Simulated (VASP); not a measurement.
A convergence study with VASP on V (bcc): one setting is varied, all else stays as given below, so the limit is that of these other settings.

```
CELL_PARAMETERS angstrom
     -1.51500     1.51500     1.51500
      1.51500    -1.51500     1.51500
      1.51500     1.51500    -1.51500
ATOMIC_POSITIONS crystal
  V  0.00000 0.00000 0.00000
```

Calculation: LDA (Ceperley-Alder, Perdew-Zunger), VASP's LDA PAW potentials (set 64) (plane waves; VASP 6.6.1). The tightest run used: 550 eV cut-off, 23×23×23 Monkhorst-Pack mesh, first-order Methfessel-Paxton smearing of 0.10 eV, potentials V_sv.

**Question.** The settings run are 1×1×1 mesh; 2×2×2 mesh; 3×3×3 mesh; 4×4×4 mesh; 5×5×5 mesh; 6×6×6 mesh; 7×7×7 mesh; 8×8×8 mesh; 9×9×9 mesh; 10×10×10 mesh; 11×11×11 mesh; 12×12×12 mesh; 13×13×13 mesh; 14×14×14 mesh; 15×15×15 mesh; 16×16×16 mesh; 17×17×17 mesh; 18×18×18 mesh; 19×19×19 mesh; 20×20×20 mesh; 21×21×21 mesh; 22×22×22 mesh; 23×23×23 mesh. From which on does the stress (every component) stay within 0.20 GPa of the tightest run, with differences rounded to two decimals and 0.20 itself let in?

**Answer.** From 13×13×13 mesh on: it is off by 0.09 there and by no more than 0.20 in any finer run, while 12×12×12 mesh is off by 0.26.
```
setting        E (eV/atom)  pressure (GPa)  irreducible k-points  difference judged (GPa)
-------------  -----------  --------------  --------------------  -----------------------
1×1×1 mesh        -11.9322           80.76                     1                    98.46
2×2×2 mesh         -8.3133           10.77                     2                    28.47
3×3×3 mesh         -9.9550          -17.81                     4                     0.11
4×4×4 mesh         -9.8767          -20.38                     6                     2.68
5×5×5 mesh         -9.8230          -15.41                    10                     2.29
6×6×6 mesh         -9.9023          -18.94                    14                     1.24
7×7×7 mesh         -9.8756          -17.02                    20                     0.68
8×8×8 mesh         -9.8492          -16.69                    26                     1.01
9×9×9 mesh         -9.8614          -18.45                    35                     0.75
10×10×10 mesh      -9.8672          -18.31                    44                     0.61
11×11×11 mesh      -9.8671          -17.56                    56                     0.14
12×12×12 mesh      -9.8759          -17.44                    68                     0.26
13×13×13 mesh      -9.8673          -17.61                    84                     0.09
14×14×14 mesh      -9.8627          -17.76                   100                     0.06
15×15×15 mesh      -9.8721          -17.90                   120                     0.20
16×16×16 mesh      -9.8706          -17.86                   140                     0.16
17×17×17 mesh      -9.8663          -17.57                   165                     0.13
18×18×18 mesh      -9.8685          -17.52                   190                     0.18
19×19×19 mesh      -9.8693          -17.80                   220                     0.10
20×20×20 mesh      -9.8681          -17.80                   250                     0.10
21×21×21 mesh      -9.8686          -17.70                   286                     0.00
22×22×22 mesh      -9.8694          -17.69                   322                     0.01
23×23×23 mesh      -9.8682          -17.70                   364                     0.00
```

The compound is V in the bcc structure. The cell was not relaxed at this level. The run is not spin-polarised, so no magnetic state was tried.
